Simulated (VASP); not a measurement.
Given:

```yaml
crystal:
  lattice:
    - [0.00000, 3.18000, 3.18000]
    - [3.18000, 0.00000, 3.18000]
    - [3.18000, 3.18000, 0.00000]
  atoms:
    - { symbol: Ca, position: [0.00000, 0.00000, 0.00000] }
    - { symbol: Te, position: [0.50000, 0.50000, 0.50000] }
```

All values below come from G0W0 on PBE orbitals, VASP's PBE PAW potentials (set 64) (plane waves; VASP). Run with PREC = Normal, 500 eV cut-off, 4×4×4 Γ-centred mesh, Gaussian smearing of 0.010 eV, potentials Ca_sv_GW Te_GW.

The mesh is coarse and the basis finite, so the quasiparticle values are not converged.

NBANDS = 64, ENCUTGW = 150 eV, NOMEGA = 64. The PBE levels (eV) that the step starts from are:

| state | KS energy | filling |
|---|---|---|
| k1 (0.00, 0.00, 0.00), band 5 | -5.74 | 2 |
| k1 (0.00, 0.00, 0.00), band 6 | 4.72 | 2 |
| k1 (0.00, 0.00, 0.00), band 7 | 4.72 | 2 |
| k1 (0.00, 0.00, 0.00), band 8 | 4.72 | 2 |
| k1 (0.00, 0.00, 0.00), band 9 | 7.67 | 0 |
| k1 (0.00, 0.00, 0.00), band 10 | 7.67 | 0 |
| k1 (0.00, 0.00, 0.00), band 11 | 7.67 | 0 |
| k1 (0.00, 0.00, 0.00), band 12 | 7.84 | 0 |
| k4 (0.25, 0.25, 0.00), band 5 | -5.35 | 2 |
| k4 (0.25, 0.25, 0.00), band 6 | 2.58 | 2 |
| k4 (0.25, 0.25, 0.00), band 7 | 4.01 | 2 |
| k4 (0.25, 0.25, 0.00), band 8 | 4.01 | 2 |
| k4 (0.25, 0.25, 0.00), band 9 | 6.82 | 0 |
| k4 (0.25, 0.25, 0.00), band 10 | 8.41 | 0 |
| k4 (0.25, 0.25, 0.00), band 11 | 8.48 | 0 |
| k4 (0.25, 0.25, 0.00), band 12 | 9.12 | 0 |
| k7 (0.50, 0.50, 0.00), band 5 | -5.03 | 2 |
| k7 (0.50, 0.50, 0.00), band 6 | 1.97 | 2 |
| k7 (0.50, 0.50, 0.00), band 7 | 3.62 | 2 |
| k7 (0.50, 0.50, 0.00), band 8 | 3.62 | 2 |
| k7 (0.50, 0.50, 0.00), band 9 | 6.22 | 0 |
| k7 (0.50, 0.50, 0.00), band 10 | 8.16 | 0 |
| k7 (0.50, 0.50, 0.00), band 11 | 8.75 | 0 |
| k7 (0.50, 0.50, 0.00), band 12 | 9.64 | 0 |

Task: Give the quasiparticle energies and renormalisation factors Z.

Result: 
```tsv
state	QP energy (eV)	Z
k1 (0.00, 0.00, 0.00), band 5	-6.33	0.70
k1 (0.00, 0.00, 0.00), band 6	4.23	0.77
k1 (0.00, 0.00, 0.00), band 7	4.23	0.77
k1 (0.00, 0.00, 0.00), band 8	4.23	0.77
k1 (0.00, 0.00, 0.00), band 9	8.99	0.75
k1 (0.00, 0.00, 0.00), band 10	8.99	0.75
k1 (0.00, 0.00, 0.00), band 11	8.99	0.75
k1 (0.00, 0.00, 0.00), band 12	8.44	0.78
k4 (0.25, 0.25, 0.00), band 5	-5.88	0.70
k4 (0.25, 0.25, 0.00), band 6	1.98	0.74
k4 (0.25, 0.25, 0.00), band 7	3.47	0.76
k4 (0.25, 0.25, 0.00), band 8	3.47	0.76
k4 (0.25, 0.25, 0.00), band 9	7.79	0.77
k4 (0.25, 0.25, 0.00), band 10	10.16	0.74
k4 (0.25, 0.25, 0.00), band 11	9.61	0.76
k4 (0.25, 0.25, 0.00), band 12	10.89	0.72
k7 (0.50, 0.50, 0.00), band 5	-5.49	0.70
k7 (0.50, 0.50, 0.00), band 6	1.21	0.74
k7 (0.50, 0.50, 0.00), band 7	3.01	0.76
k7 (0.50, 0.50, 0.00), band 8	3.01	0.76
k7 (0.50, 0.50, 0.00), band 9	7.04	0.77
k7 (0.50, 0.50, 0.00), band 10	8.62	0.77
k7 (0.50, 0.50, 0.00), band 11	10.64	0.73
k7 (0.50, 0.50, 0.00), band 12	11.76	0.71
```
On the mesh the gap opens from 1.51 to 2.81 eV.

The compound is CaTe in the rock salt structure. The cell was not relaxed at this level. The k-mesh is coarse (spacing up to 0.43 per Å, 2π included), so the numbers may not be converged in it.
